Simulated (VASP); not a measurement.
OSZICAR of a VASP run on CdI₂ (space group P-3m1, a six-layer polytype with 18 atoms in the cell):

File OSZICAR:
```
       N       E                     dE             d eps       ncg     rms          rms(c)
DAV:   1     0.828035939606E+03    0.82804E+03   -0.49647E+04  1714   0.924E+02
DAV:   2     0.238597565193E+02   -0.80418E+03   -0.78226E+03  2049   0.246E+02
DAV:   3    -0.338057879117E+02   -0.57666E+02   -0.57335E+02  1860   0.663E+01
DAV:   4    -0.351362973042E+02   -0.13305E+01   -0.13289E+01  2052   0.101E+01
DAV:   5    -0.351538539853E+02   -0.17557E-01   -0.17553E-01  1879   0.131E+00    0.165E+01
DAV:   6    -0.332756755187E+02    0.18782E+01   -0.37108E+00  1744   0.913E+00    0.140E+01
DAV:   7    -0.332350422017E+02    0.40633E-01   -0.29222E+00  1770   0.499E+00    0.195E+00
DAV:   8    -0.331121195854E+02    0.12292E+00   -0.62712E-01  1744   0.356E+00    0.224E+00
DAV:   9    -0.331119683324E+02    0.15125E-03   -0.40416E-02  1903   0.580E-01    0.107E+00
DAV:  10    -0.331111903319E+02    0.77800E-03   -0.42841E-03  1853   0.184E-01    0.332E-01
DAV:  11    -0.331109112185E+02    0.27911E-03   -0.88380E-04  1828   0.105E-01    0.100E-01
DAV:  12    -0.331109519996E+02   -0.40781E-04   -0.24098E-04  1876   0.494E-02    0.541E-02
DAV:  13    -0.331109534886E+02   -0.14891E-05   -0.11231E-05  1820   0.112E-02    0.337E-02
DAV:  14    -0.331109534185E+02    0.70158E-07   -0.18901E-06  1188   0.647E-03
   1 F= -.33110953E+02 E0= -.33110953E+02  d E =-.793919E-10
```

Task: Which electronic solver shows in the log?

Result: It is blocked Davidson (ALGO = Normal, or the opening steps of other solvers). The INCAR had ALGO = Normal.

Task: Can the final energy be trusted as converged?

Result: Only as far as the electronic loop goes, which finished and met its threshold. Whether the energy is converged with the cutoff (300 eV here) and the k-mesh can't be told from this log. It stopped with EDIFF = 1E-6, NELM = 100 (PBE GGA, plane waves, VASP's PBE PAW potentials (set 64)).

The structure comes from a computed database's CdI2 entry; how it stands against other phases isn't given here. The cell was not relaxed at this level. The run is one of a series of settings (KPOINTS 5×5×1 Γ-centred mesh shifted by (0.5, 0.5, 0.5) against the base run), some of them coarse on purpose.
